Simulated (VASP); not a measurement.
# P2W (I4/mmm) in VASP: single point with PBE

Aim: the single point of P2W with PBE.

Everything below comes from runs of VASP 6.6.1. Logs are shortened: lines on timing, memory, paths and dates and some standing lists are left out, and cuts for length are marked.

## 1. The cell of the first run

It takes space group I4/mmm (No. 139, tetragonal). Conventional cell: a = 3.291 Å, b = 3.291 Å, c = 8.121 Å, α = 90.00°, β = 90.00°, γ = 90.00°. Within 3.5 Å of P (site symmetry 4mm) lie 9 P at 2.67 to 3.29 Å and 5 W at 2.68 to 2.73 Å. Within 3.5 Å of W (site symmetry 4/mmm) lie 10 P at 2.68 to 2.73 Å and 4 W at 3.29 Å.

## 2. Single point, PBE, non-collinear spin, typed start, spin-orbit coupling

Contents of INCAR:

```
SYSTEM = P2W
ALGO = Normal ; EDIFF = 1E-6
ENCUT = 500 ; GGA = PE
GGA_COMPAT = .False. ; ISIF = 2
ISMEAR = -1 ; LASPH = .True.
LCHARG = .True. ; LMAXMIX = 4
LORBIT = 11 ; LORBMOM = .True.
LREAL = .False. ; LSORBIT = .True.
LVHAR = .True. ; LWAVE = .False.
MAGMOM = 0 0 0 0 0 0 0.352 0.352 -0.868 ; NBANDS = 37
NELM = 200 ; PREC = Accurate
SIGMA = 0.1
```

Contents of KPOINTS:

```
k-points
0
Gamma
  6 6 6
  0 0 0
```

Contents of POSCAR:

```
P2W
1.0
    0.0000000000      3.2912830000      0.0000000000
    3.2912830000      0.0000000000      0.0000000000
    1.6456410000      1.6456410000     -4.0605710000
P W
2 1
Direct
    0.3358050752      0.3358050752      0.3283898306
    0.6641949248      0.6641949248      0.6716101694
    0.0000000000      0.0000000000      0.0000000000
```

Potentials or basis: VASP PAW PBE potentials, release 64 (P, W_sv).

On the command line:

```sh
cat potpaw_PBE.64/P/POTCAR potpaw_PBE.64/W_sv/POTCAR > POTCAR
mpirun -np 1 vasp_ncl > vasp.out
```

OUTCAR:

```text
SYSTEM = P2W
   EDIFF = 1E-6
   ENCUT = 500
   GGA = PE
   ISIF = 2
   ISMEAR = -1
   LASPH = .True.
   LORBIT = 11
   LREAL = .False.
   LSORBIT = .True.
   NELM = 200
   PREC = Accurate

 ion  position               nearest neighbor table
   1  0.336  0.336  0.328-   2 2.67   3 2.68   3 2.68   3 2.68   3 2.68   2 2.71   2 2.71   2 2.71
                             2 2.71   3 2.73
   2  0.664  0.664  0.672-   1 2.67   3 2.68   3 2.68   3 2.68   3 2.68   1 2.71   1 2.71   1 2.71
                             1 2.71   3 2.73
   3  0.000  0.000  0.000-   1 2.68   2 2.68   2 2.68   2 2.68   1 2.68   1 2.68   2 2.68   1 2.68
                             1 2.73   2 2.73

  LATTYP: Found a body centered tetragonal cell.
 ALAT       =     3.2912830000
 C/A-ratio  =     2.4674699806

  Lattice vectors:

 A1 = (  -1.6456410000,   1.6456420000,   4.0605710000)
 A2 = (   1.6456420000,  -1.6456410000,   4.0605710000)
 A3 = (   1.6456410000,   1.6456410000,  -4.0605710000)

Analysis of symmetry for initial positions (statically):
=====================================================================
 Subroutine PRICEL returns:
 Original cell was already a primitive cell.

 Routine SETGRP: Setting up the symmetry group for a
 body centered tetragonal supercell.

 Subroutine GETGRP returns: Found 16 space group operations
 (whereof 16 operations were pure point group operations)
 out of a pool of 16 trial point group operations.

The static configuration has the point symmetry D_4h.

Analysis of symmetry for dynamics (positions and initial velocities):
=====================================================================
 Subroutine PRICEL returns:
 Original cell was already a primitive cell.

 Routine SETGRP: Setting up the symmetry group for a
 body centered tetragonal supercell.

 Subroutine GETGRP returns: Found 16 space group operations
 (whereof 16 operations were pure point group operations)
 out of a pool of 16 trial point group operations.

The dynamic configuration has the point symmetry D_4h.

Analysis of structural, dynamic, and magnetic symmetry:
=====================================================================
 Subroutine PRICEL returns:
 Original cell was already a primitive cell.

 Routine SETGRP: Setting up the symmetry group for a
 body centered tetragonal supercell.

 Subroutine GETGRP returns: Found  2 space group operations
 (whereof  2 operations were pure point group operations)
 out of a pool of 16 trial point group operations.

The overall configuration has the point symmetry S_2 .

 Subroutine INISYM returns: Found  2 space group operations
 (whereof  2 operations are pure point group operations),
 and found     1 'primitive' translations

----------------------------------------------------------------------------------------

                                     Primitive cell

  volume of cell :      43.9863

  direct lattice vectors                    reciprocal lattice vectors
     0.000000000  3.291283000  0.000000000     0.000000000  0.303832882  0.123135354
     3.291283000  0.000000000  0.000000000     0.303832882  0.000000000  0.123135354
     1.645641000  1.645641000 -4.060571000     0.000000000  0.000000000 -0.246270783

  length of vectors
     3.291283000  3.291283000  4.680224936     0.327836447  0.327836447  0.246270783

  position of ions in fractional coordinates (direct lattice)
     0.335805075  0.335805075  0.328389831
     0.664194925  0.664194925  0.671610169
     0.000000000  0.000000000  0.000000000

  ion indices of the primitive-cell ions
   primitive index   ion index
                 1           1
                 2           2
                 3           3

----------------------------------------------------------------------------------------

 KPOINTS: k-points

Automatic generation of k-mesh.
 Grid dimensions read from file:
 generate k-points for:    6    6    6
[... 99 lines left out ...]

 number of electron      24.0000000 magnetization       0.0000633      0.0000627     -0.0001586

 number of electron      24.0000000 magnetization      -0.0000294     -0.0000290      0.0000716

 Free energy of the ion-electron system (eV)
  ---------------------------------------------------
  ext. energy  EPLUGINS =         0.00000000
  ---------------------------------------------------
  free energy    TOTEN  =       -24.45149570 eV

  energy without entropy =      -24.39582076  energy(sigma->0) =      -24.42365823

 E-fermi :  11.1287     XC(G=0): -12.3211

 val. band max:       11.0561633291   @ k =   0.0000   0.0000   0.1667
 cond. band min:      11.1537330705   @ k =   0.0000   0.0000   0.3333
 fundamental gap:      0.0975697415
 Fermi energy:        11.1286511186

 k-point     1 :       0.0000    0.0000    0.0000
  band No.  band energies     occupation
      1     -63.8308      1.00000
      2     -63.8307      1.00000
      3     -33.9050      1.00000
      4     -33.9050      1.00000
      5     -25.1899      1.00000
      6     -25.1898      1.00000
[... 925 lines left out ...]
     35      16.7628      0.00000
     36      16.7628      0.00000

 [... further k-points ...]

 [bands above 36 left out]

------------------------ aborting loop because EDIFF is reached ----------------------------------------

  FORCE on cell =-STRESS in cart. coord.  units (eV):
  Direction    XX          YY          ZZ          XY          YZ          ZX
  --------------------------------------------------------------------------------------
  -------------------------------------------------------------------------------------
  Total       -2.2373333     -2.2373372     -3.2275604     -0.0000068      0.0000604      0.0000620
  in kB      -81.4936379    -81.4937795   -117.5621167     -0.0002481      0.0022009      0.0022584
  external PRESSURE =     -93.5165114 kB  Pullay stress =       0.0000000 kB

 VOLUME and BASIS-vectors are now :
 -----------------------------------------------------------------------------
  energy-cutoff  :      500.00
  volume of cell :       43.99
      direct lattice vectors                 reciprocal lattice vectors
     0.000000000  3.291283000  0.000000000     0.000000000  0.303832882  0.123135354
     3.291283000  0.000000000  0.000000000     0.303832882  0.000000000  0.123135354
     1.645641000  1.645641000 -4.060571000     0.000000000  0.000000000 -0.246270783

 POSITION                                       TOTAL-FORCE (eV/Angst)
 -----------------------------------------------------------------------------------
      1.64564      1.64564     -1.33345         0.000011      0.000012     -0.013106
      3.29128      3.29128     -2.72712        -0.000011     -0.000012      0.013106
      0.00000      0.00000      0.00000        -0.000000      0.000000      0.000000
 -----------------------------------------------------------------------------------
    total drift:                                0.000000     -0.000000      0.000000

  FREE ENERGIE OF THE ION-ELECTRON SYSTEM (eV)
  ---------------------------------------------------
  free  energy   TOTEN  =       -24.4514957041 eV

  energy  without entropy=      -24.3958207619  energy(sigma->0) =      -24.42365823

 orbital moment (x)

 # of ion     p       d       tot
 ----------------------------------------
  1        -0.000   0.000  -0.000
  2        -0.000   0.000  -0.000
  3         0.000  -0.000  -0.000
 ----------------------------------------
           -0.000  -0.000  -0.000

 orbital moment (y)

 # of ion     p       d       tot
 ----------------------------------------
  1        -0.000   0.000  -0.000
  2        -0.000   0.000  -0.000
  3         0.000  -0.000  -0.000
 ----------------------------------------
            0.000  -0.000  -0.000

 orbital moment (z)

 # of ion     p       d       tot
 ----------------------------------------
  1        -0.000   0.000  -0.000
  2        -0.000   0.000  -0.000
  3        -0.000   0.000   0.000
 ----------------------------------------
           -0.000   0.000   0.000

 Spin-Orbit-Coupling matrix elements

 Ion:    1  E_soc:     -0.0014521
 l=   1
     0.0000000    -0.0002167    -0.0002927
    -0.0002167     0.0000000    -0.0002167
    -0.0002927    -0.0002167     0.0000000
 l=   2
     0.0000000     0.0000000     0.0000000     0.0000000     0.0000000
     0.0000000     0.0000000     0.0000000     0.0000000     0.0000000
     0.0000000     0.0000000     0.0000000     0.0000000     0.0000000
     0.0000000     0.0000000     0.0000000     0.0000000     0.0000000
     0.0000000     0.0000000     0.0000000     0.0000000     0.0000000
 l=   3
     0.0000000     0.0000000     0.0000000     0.0000000     0.0000000     0.0000000     0.0000000
     0.0000000     0.0000000     0.0000000     0.0000000     0.0000000     0.0000000     0.0000000
     0.0000000     0.0000000     0.0000000     0.0000000     0.0000000     0.0000000     0.0000000
     0.0000000     0.0000000     0.0000000     0.0000000     0.0000000     0.0000000     0.0000000
[... 29 lines left out ...]
 l=   2
     0.0000000    -0.0072440     0.0000000    -0.0072440    -0.0248825
    -0.0072440     0.0000000    -0.0205528    -0.0075067    -0.0068099
     0.0000000    -0.0205528     0.0000000    -0.0205528     0.0000000
    -0.0072440    -0.0075067    -0.0205528     0.0000000    -0.0068099
    -0.0248825    -0.0068099     0.0000000    -0.0068099     0.0000000
 l=   3
     0.0000000     0.0000000     0.0000000     0.0000000     0.0000000     0.0000000     0.0000000
     0.0000000     0.0000000     0.0000000     0.0000000     0.0000000     0.0000000     0.0000000
     0.0000000     0.0000000     0.0000000     0.0000000     0.0000000     0.0000000     0.0000000
     0.0000000     0.0000000     0.0000000     0.0000000     0.0000000     0.0000000     0.0000000
     0.0000000     0.0000000     0.0000000     0.0000000     0.0000000     0.0000000     0.0000000
     0.0000000     0.0000000     0.0000000     0.0000000     0.0000000     0.0000000     0.0000000
     0.0000000     0.0000000     0.0000000     0.0000000     0.0000000     0.0000000     0.0000000

 total charge

# of ion       s       p       d       tot
------------------------------------------
    1        1.093   1.316   0.000   2.408
    2        1.093   1.316   0.000   2.408
    3        2.274   6.229   3.370  11.872
--------------------------------------------------
tot          4.459   8.860   3.370  16.688

 magnetization (x)

# of ion       s       p       d       tot
------------------------------------------
    1        0.000   0.000   0.000   0.000
    2        0.000   0.000   0.000   0.000
    3        0.000  -0.000   0.000   0.000
--------------------------------------------------
tot          0.000   0.000   0.000   0.000

 magnetization (y)

# of ion       s       p       d       tot
------------------------------------------
    1        0.000  -0.000   0.000   0.000
    2        0.000  -0.000   0.000   0.000
    3        0.000  -0.000   0.000   0.000
--------------------------------------------------
tot          0.000  -0.000   0.000   0.000

 magnetization (z)

# of ion       s       p       d       tot
------------------------------------------
    1       -0.000   0.000   0.000  -0.000
    2       -0.000   0.000   0.000  -0.000
    3       -0.000   0.000  -0.000  -0.000
--------------------------------------------------
tot         -0.000   0.000  -0.000  -0.000
```

It took 6.3 min on 1 thread of Oxide Virtual Turin-like, shared host; peak memory 0.37 GiB.

What came out:

```
Free energy                                           : -24.4515 eV
Pressure                                              : -9.4 GPa
Largest force                                         : 0.013 eV/Å
Net moment                                            : 0.00 μB per cell
Valence electrons inside the program's atomic spheres : P 2.41; W 11.87
```

Forces on the atoms (eV/Å):
```
P    0.000  0.000 -0.013
P    0.000  0.000  0.013
W    0.000  0.000  0.000
```

Moments on the atoms (μB; x, y, z):
```
P   0.00 0.00 0.00
P   0.00 0.00 0.00
W   0.00 0.00 0.00
```

Caveat: the cell stands under tension.
